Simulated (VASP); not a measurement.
Level of theory: PBEsol GGA, VASP's PBE PAW potentials (set 64) (plane waves; VASP). For the first row: Run with 400 eV cut-off, 12×12×12 Γ-centred mesh, tetrahedra with Blöchl corrections, potentials Al Au.

```
system            energy (eV/atom)
----------------  ----------------
AuAl2 (fluorite)           -4.4919
Al (fcc)                   -4.0930
Au (fcc)                   -3.9238
```

AuAl₂ is held at a = 6.00 Å, not relaxed; the references are the elements' solids at their relaxed lattice constants and the same level; no temperature or zero-point terms are added.   Spin-orbit coupling is left out; for gold, much of its effect on the total energies cancels in the formation energy.

Q: What is the formation energy per atom of AuAl₂?

A: The references average (2×(-4.0930) + 1×(-3.9238))/3 = -4.0366 eV, so the formation energy is -4.4919 − (-4.0366) = -0.455 eV/atom.
